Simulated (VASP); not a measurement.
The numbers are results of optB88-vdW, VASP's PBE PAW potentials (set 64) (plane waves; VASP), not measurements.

VASP ran on this input.

INCAR:
```
ENCUT = 520   ! plane-wave cut-off (eV)
PARAM1 = 0.1833333333
LMAXMIX = 4
PARAM2 = 0.22
LASPH = T
SIGMA = 0.1   ! width (eV)
LUSE_VDW = T
LCHARG = F
ALGO = Normal   ! blocked Davidson
AGGAC = 0.0
LREAL = F   ! projection in real space or not
EDIFF = 1E-7
NELM = 100   ! most electronic steps
SYSTEM = TiC
ISMEAR = 1   ! Methfessel-Paxton
ISIF = 2   ! forces and stress, cell fixed
LWAVE = F
PREC = Accurate
GGA = BO
```

POSCAR:
```
TiC
1
    0.0000000000     2.1890205497     2.1890205497
    2.1890205497     0.0000000000     2.1890205497
    2.1890205497     2.1890205497     0.0000000000
Ti C
1 1
Direct
  0.0000000000   0.0000000000   0.0000000000
  0.5000000000   0.5000000000   0.5000000000
```

### KPOINTS
```
kpoints
0
G
 14 14 14
0 0 0
```

POTCAR, in this order: Ti_sv C (PBE.64 set). Program: vasp_std.

The run wrote:

### OSZICAR
```
       N       E                     dE             d eps       ncg     rms          rms(c)
DAV:   1     0.124410887283E+03    0.12441E+03   -0.84486E+03  2496   0.158E+03
DAV:   2    -0.101409158412E+02   -0.13455E+03   -0.12792E+03  2588   0.383E+02
DAV:   3    -0.201003814925E+02   -0.99595E+01   -0.95980E+01  3292   0.993E+01
DAV:   4    -0.205657579633E+02   -0.46538E+00   -0.46477E+00  3264   0.201E+01
DAV:   5    -0.205796051665E+02   -0.13847E-01   -0.13846E-01  3364   0.312E+00    0.182E+01
DAV:   6    -0.156318069123E+02    0.49478E+01   -0.36410E+01  2992   0.710E+01    0.815E+00
DAV:   7    -0.147454791709E+02    0.88633E+00   -0.64719E+00  3196   0.319E+01    0.481E+00
DAV:   8    -0.147062658810E+02    0.39213E-01   -0.13849E-01  2668   0.464E+00    0.340E+00
DAV:   9    -0.146928926281E+02    0.13373E-01   -0.24409E-01  2972   0.633E+00    0.831E-01
DAV:  10    -0.146894633203E+02    0.34293E-02   -0.18801E-02  3620   0.184E+00    0.598E-01
DAV:  11    -0.146875047788E+02    0.19585E-02   -0.60190E-03  2772   0.123E+00    0.172E-01
DAV:  12    -0.146874332933E+02    0.71485E-04   -0.51222E-04  3556   0.253E-01    0.358E-02
DAV:  13    -0.146874214614E+02    0.11832E-04   -0.31270E-05  2976   0.606E-02    0.119E-02
DAV:  14    -0.146874185853E+02    0.28760E-05   -0.26964E-06  3492   0.199E-02    0.203E-03
DAV:  15    -0.146874186226E+02   -0.37317E-07   -0.74146E-08  1544   0.331E-03
   1 F= -.14687419E+02 E0= -.14687471E+02  d E =0.156998E-03
```

File OUTCAR:
```
------------------------ aborting loop because EDIFF is reached ----------------------------------------
  FORCE on cell =-STRESS in cart. coord.  units (eV):
  Direction    XX          YY          ZZ          XY          YZ          ZX
  --------------------------------------------------------------------------------------
  Total       -0.9159670     -0.9159670     -0.9159670      0.0000000      0.0000000     -0.0000000
  in kB      -69.9537321    -69.9537321    -69.9537321      0.0000000      0.0000000     -0.0000000
  external PRESSURE =     -69.9537321 kB  Pullay stress =       0.0000000 kB
  volume of cell :       20.98
      direct lattice vectors                 reciprocal lattice vectors
     0.000000000  2.189020550  2.189020550    -0.228412657  0.228412657  0.228412657
     2.189020550  0.000000000  2.189020550     0.228412657 -0.228412657  0.228412657
     2.189020550  2.189020550  0.000000000     0.228412657  0.228412657 -0.228412657
 POSITION                                       TOTAL-FORCE (eV/Angst)
 -----------------------------------------------------------------------------------
      0.00000      0.00000      0.00000         0.000000      0.000000      0.000000
      2.18902      2.18902      2.18902         0.000000      0.000000      0.000000
 -----------------------------------------------------------------------------------
    total drift:                                0.000000     -0.000000     -0.000000
  FREE ENERGIE OF THE ION-ELECTRON SYSTEM (eV)
  ---------------------------------------------------
  free  energy   TOTEN  =       -14.6874186226 eV

  energy  without entropy=      -14.6875756204  energy(sigma->0) =      -14.68747096
```
(Selected blocks of OUTCAR.)

The compound is TiC in the rock salt structure. This cell is one point of a volume scan, at 1.03 of the reference volume.
